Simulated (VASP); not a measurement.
Output of a VASP run:

**OSZICAR**
```
       N       E                     dE             d eps       ncg     rms          rms(c)
DAV:   1     0.760647505705E+02    0.76065E+02   -0.73648E+03  4500   0.993E+02
DAV:   2    -0.136005161326E+02   -0.89665E+02   -0.86895E+02  6456   0.171E+02
DAV:   3    -0.204754645083E+02   -0.68749E+01   -0.68002E+01  5808   0.474E+01
DAV:   4    -0.206533982197E+02   -0.17793E+00   -0.17760E+00  6672   0.758E+00
DAV:   5    -0.206559398621E+02   -0.25416E-02   -0.25408E-02  5662   0.838E-01    0.558E+00
DAV:   6    -0.205637688452E+02    0.92171E-01   -0.60151E-02  5874   0.146E+00    0.328E+00
DAV:   7    -0.205171079325E+02    0.46661E-01   -0.66172E-02  6174   0.161E+00    0.355E-01
DAV:   8    -0.205160896813E+02    0.10183E-02   -0.75614E-03  5282   0.407E-01    0.270E-01
DAV:   9    -0.205159743330E+02    0.11535E-03   -0.63995E-04  6148   0.126E-01    0.173E-01
DAV:  10    -0.205159265854E+02    0.47748E-04   -0.21566E-04  5490   0.799E-02    0.277E-02
DAV:  11    -0.205159176283E+02    0.89571E-05   -0.49593E-05  5120   0.363E-02    0.849E-03
DAV:  12    -0.205159164834E+02    0.11449E-05   -0.86414E-06  5278   0.153E-02    0.727E-03
DAV:  13    -0.205159164069E+02    0.76463E-07   -0.57297E-07  3024   0.510E-03
   1 F= -.20515916E+02 E0= -.20515117E+02  d E =-.159822E-02  mag=     0.0000     0.0000     0.0000
       N       E                     dE             ncg
```

**OUTCAR**
```
------------------------ aborting loop because EDIFF is reached ----------------------------------------
  FORCE on cell =-STRESS in cart. coord.  units (eV):
  Direction    XX          YY          ZZ          XY          YZ          ZX
  --------------------------------------------------------------------------------------
  Total       -0.0115618     -0.0115618      0.0135729      0.0000000     -0.0000000      0.0000000
  in kB       -0.1649940     -0.1649940      0.1936936      0.0000000     -0.0000000      0.0000000
  external PRESSURE =      -0.0454315 kB  Pullay stress =       0.0000000 kB
  volume of cell :      112.27
      direct lattice vectors                 reciprocal lattice vectors
    -2.245147518  2.245147518  5.568231996     0.000000000  0.222702515  0.089795109
     2.245147518 -2.245147518  5.568231996     0.222702515  0.000000000  0.089795109
     2.245147518  2.245147518 -5.568231996     0.222702515  0.222702515  0.000000000
  FREE ENERGIE OF THE ION-ELECTRON SYSTEM (eV)
  ---------------------------------------------------
  free  energy   TOTEN  =       -20.5159164069 eV

  energy  without entropy=      -20.5143181909  energy(sigma->0) =      -20.51511730

 Ion:    1  E_soc:     -0.4193679

 Ion:    2  E_soc:     -0.0001838

 Ion:    3  E_soc:     -0.0001838

 Ion:    4  E_soc:     -0.0001849

 Ion:    5  E_soc:     -0.0001849
```
(Selected blocks of OUTCAR.)

POSCAR:
```
BaAl4
1
   -2.2451475184     2.2451475184     5.5682319961
    2.2451475184    -2.2451475184     5.5682319961
    2.2451475184     2.2451475184    -5.5682319961
Ba Al
1 4
Direct
  0.0000000000   0.0000000000   0.0000000000
  0.7500000000   0.2500000000   0.5000000000
  0.2500000000   0.7500000000   0.5000000000
  0.3814737653   0.3814737653   0.0000000000
  0.6185262347   0.6185262347   0.0000000000
```

Write an INCAR and KPOINTS that could have produced this output.

Several could match; the one computed here: the input of the run itself, LDA (Ceperley-Alder, Perdew-Zunger) with spin-orbit coupling, plane waves, VASP's LDA PAW potentials (set 64).

**KPOINTS_OPT**
```
k-points along high-symmetry lines
5
Line-mode
Reciprocal
  0.000000   0.000000   0.000000 ! GAMMA
  0.000000   0.000000   0.500000 ! X

  0.000000   0.000000   0.500000 ! X
  0.250000   0.250000   0.250000 ! P

  0.250000   0.250000   0.250000 ! P
  0.000000   0.500000   0.000000 ! N

  0.000000   0.500000   0.000000 ! N
  0.000000   0.000000   0.000000 ! GAMMA

  0.000000   0.000000   0.000000 ! GAMMA
  0.500000   0.500000  -0.500000 ! M

  0.500000   0.500000  -0.500000 ! M
  0.291638   0.708362  -0.291638 ! S

 -0.291638   0.291638   0.291638 ! S_0
  0.000000   0.000000   0.000000 ! GAMMA

  0.000000   0.000000   0.500000 ! X
 -0.083276   0.083276   0.500000 ! R

  0.500000   0.500000  -0.083276 ! G
  0.500000   0.500000  -0.500000 ! M
```

### INCAR
```
GGA_COMPAT = .FALSE.
ISMEAR = 0
LSORBIT = .TRUE.
ALGO = Normal   # blocked Davidson
LREAL = .FALSE.   # projection in real space or not
ENCUT = 400
EDIFF = 1E-6   # SCF stop (eV)
NELM = 100   # most electronic steps
SYSTEM = BaAl4
SIGMA = 0.05   # width (eV)
LMAXMIX = 4   # l cut-off of mixed one-centre charges
MAGMOM = 15*0
LWAVE = .FALSE.
PREC = Accurate
LCHARG = .FALSE.
LASPH = .TRUE.   # aspherical one-centre terms
```

KPOINTS:
```
Automatic mesh
0
Gamma
9 9 9
```

POTCAR, in this order: Ba_sv Al (LDA.64 set). Program: vasp_ncl.

The compound is BaAl4 in the sg139 structure. It was relaxed first.
